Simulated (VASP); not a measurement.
These are PBE GGA + U (Dudarev), VASP's PBE PAW potentials (set 64) (plane waves; VASP) values and carry that method's errors.

VASP input:

POSCAR:
```
NiO
1
    4.1835330848     2.0909254052     2.0909254052
    2.0909254052     4.1835330848     2.0909254052
    2.0909254052     2.0909254052     4.1835330848
Ni O
2 2
Direct
  0.0000000000   0.0000000000   1.0000000000
  0.5000000000   0.5000000000   0.5000000000
  0.2500000000   0.2500000000   0.2500000000
  0.7500000000   0.7500000000   0.7500000000
```

File KPOINTS:
```
k-points along high-symmetry lines
12
Line-mode
Reciprocal
  0.000000   0.000000   0.000000 ! GAMMA
  0.500000   0.500000   0.500000 ! T

  0.500000   0.500000   0.500000 ! T
  0.812500   0.187500   0.500000 ! H_2

  0.500000  -0.187500   0.187500 ! H_0
  0.500000  -0.000000  -0.000000 ! L

  0.500000  -0.000000  -0.000000 ! L
  0.000000   0.000000   0.000000 ! GAMMA

  0.000000   0.000000   0.000000 ! GAMMA
  0.343750  -0.343750   0.000000 ! S_0

  0.656250   0.000000   0.343750 ! S_2
  0.500000   0.000000   0.500000 ! F

  0.500000   0.000000   0.500000 ! F
  0.000000   0.000000   0.000000 ! GAMMA
```

**INCAR**
```
LDAUTYPE  =  2   ! Dudarev
LDAUPRINT  =  1
GGA  =  PE   ! PBE
LDAUJ  =  0 0
LDAU  =  .True.
LORBIT  =  11   ! lm-projected
EDIFF  =  1E-7   ! SCF stop (eV)
NELM  =  100
LWAVE  =  .False.
ALGO  =  Normal   ! blocked Davidson
LDAUU  =  6.2 0
LMAXMIX  =  4   ! l cut-off of mixed one-centre charges
MAGMOM  =  1.7 -1.7 2*0.0
LDAUL  =  2 -1
PREC  =  Accurate
LCHARG  =  .False.
ICHARG  =  11   ! fixed density
LREAL  =  .False.
ISPIN  =  2
LASPH  =  .True.
ENCUT  =  520   ! plane-wave cut-off (eV)
ISMEAR  =  0   ! Gaussian
SYSTEM  =  NiO
SIGMA  =  0.05
```

POTCAR, in this order: Ni O (PBE.64 set). Program: vasp_std. Read from the step before: CHGCAR.

The run wrote:

### OSZICAR
```
       N       E                     dE             d eps       ncg     rms          rms(c)
DAV:   1     0.239271733043E+03    0.23927E+03   -0.16172E+04  6824   0.216E+03
DAV:   2     0.715702178444E+01   -0.23211E+03   -0.21737E+03  7060   0.408E+02
DAV:   3    -0.186378420484E+02   -0.25795E+02   -0.24844E+02  7580   0.152E+02
DAV:   4    -0.192888298284E+02   -0.65099E+00   -0.64951E+00  7384   0.240E+01
DAV:   5    -0.193048252713E+02   -0.15995E-01   -0.15992E-01  8432   0.361E+00
DAV:   6    -0.193054041355E+02   -0.57886E-03   -0.57884E-03  8176   0.635E-01
DAV:   7    -0.193054294176E+02   -0.25282E-04   -0.25282E-04  9428   0.110E-01
DAV:   8    -0.193054297725E+02   -0.35488E-06   -0.35484E-06  7152   0.110E-02
DAV:   9    -0.193054297823E+02   -0.98439E-08   -0.98665E-08  4892   0.154E-03
   1 F= -.19305430E+02 E0= -.19305430E+02  d E =-.417701E-18  mag=     0.0000
```

File OUTCAR:
```



 magnetization (x)

# of ion       s       p       d       tot
------------------------------------------
    1        0.001  -0.006   1.727   1.722
    2       -0.001   0.006  -1.727  -1.722
    3        0.000   0.000   0.000   0.000
    4        0.000   0.000   0.000   0.000
--------------------------------------------------
tot          0.000   0.000   0.000   0.000
```
(Selected blocks of OUTCAR.)

**OUTCAR**
```
 val. band max:        6.2160024691   @ k =   0.5000   0.5000   0.5000

 cond. band min:       9.5971796175   @ k =   0.0000   0.0000   0.0000



 spin component 1

 k-point     1 :       0.0000    0.0000    0.0000
  band No.  band energies     occupation
      1     -11.9988      1.00000
      2     -10.5666      1.00000
      3      -0.7120      1.00000
      4       0.0353      1.00000
      5       0.0353      1.00000
      6       1.9935      1.00000
      7       1.9936      1.00000
      8       2.2267      1.00000
      9       2.9952      1.00000
     10       2.9955      1.00000
     11       4.2194      1.00000
     12       5.4290      1.00000
     13       5.4290      1.00000
     14       5.4368      1.00000
     15       5.4647      1.00000
     16       5.4649      1.00000
     17       9.5972      0.00000
     18      10.5518      0.00000
     19      10.5524      0.00000
     20      13.5502      0.00000

 k-point     2 :       0.0455    0.0455    0.0455
  band No.  band energies     occupation
      1     -11.9927      1.00000
      2     -10.5758      1.00000
      3      -0.6938      1.00000
      4       0.0367      1.00000
      5       0.0368      1.00000
      6       1.9944      1.00000
      7       1.9945      1.00000
      8       2.2210      1.00000
      9       2.9913      1.00000
     10       2.9917      1.00000
     11       4.2150      1.00000
     12       5.3494      1.00000
     13       5.3495      1.00000
     14       5.4015      1.00000
     15       5.5475      1.00000
     16       5.5476      1.00000
     17       9.6414      0.00000
     18      10.5488      0.00000
     19      10.5495      0.00000
     20      13.5475      0.00000

 k-point     3 :       0.0909    0.0909    0.0909
  band No.  band energies     occupation
      1     -11.9744      1.00000
      2     -10.6023      1.00000
      3      -0.6396      1.00000
      4       0.0410      1.00000
...
```

The density is held fixed in this step, so its total energy and stress have no physical meaning.

The compound is NiO in the rock salt, AFM-II order structure. It was relaxed first.
